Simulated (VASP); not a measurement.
A convergence study with VASP on C (graphite): one setting is varied, all else stays as given below, so the limit is that of these other settings. The cell's lengths are 1 % over those of the tabulated start and one atom is moved, so it is off equilibrium.

```xyz
4
Lattice="1.2423 -2.1517 0.0000 1.2423 2.1517 0.0000 0.0000 0.0000 6.7771" Properties=species:S:1:pos:R:3 pbc="T T T"
C      0.0000     0.0000     1.6943
C      0.0000     0.0000     5.0828
C      1.2423     0.7172     1.6943
C      1.3029    -0.7172     5.0828
```

The numbers are results of LDA (Ceperley-Alder, Perdew-Zunger), VASP's LDA PAW potentials (set 64) (plane waves; VASP), not measurements. The tightest run used: 1000 eV cut-off, 16×16×5 Γ-centred mesh, first-order Methfessel-Paxton smearing of 0.10 eV, potentials C.

Q: The settings run are ENCUT = 250; ENCUT = 350; ENCUT = 450; ENCUT = 550; ENCUT = 650; ENCUT = 700; ENCUT = 750; ENCUT = 800; ENCUT = 850; ENCUT = 1000. From which on does the energy per atom stay within 0.01 eV/atom of the tightest run?

A: From ENCUT = 450 on: it is off by 0.0083 there and by no more than 0.01 in any finer run, while ENCUT = 350 is off by 0.0154.
| setting | E (eV/atom) | pressure (GPa) | largest force (eV/Å) | plane waves | difference judged (eV/atom) |
|---|---|---|---|---|---|
| ENCUT = 250 | -10.1134 | -46.81 | 3.009 | 342 | 0.0293 |
| ENCUT = 350 | -10.0995 | -17.54 | 3.104 | 551 | 0.0154 |
| ENCUT = 450 | -10.0758 | -11.71 | 3.049 | 821 | 0.0083 |
| ENCUT = 550 | -10.0742 | -11.59 | 3.048 | 1076 | 0.0099 |
| ENCUT = 650 | -10.0793 | -12.02 | 3.054 | 1374 | 0.0048 |
| ENCUT = 700 | -10.0814 | -12.02 | 3.055 | 1589 | 0.0027 |
| ENCUT = 750 | -10.0827 | -11.94 | 3.053 | 1726 | 0.0014 |
| ENCUT = 800 | -10.0834 | -11.84 | 3.051 | 1875 | 0.0007 |
| ENCUT = 850 | -10.0838 | -11.76 | 3.049 | 2060 | 0.0003 |
| ENCUT = 1000 | -10.0841 | -11.68 | 3.048 | 2634 | 0.0000 |

The compound is C in the graphite structure. The cell was not relaxed at this level.
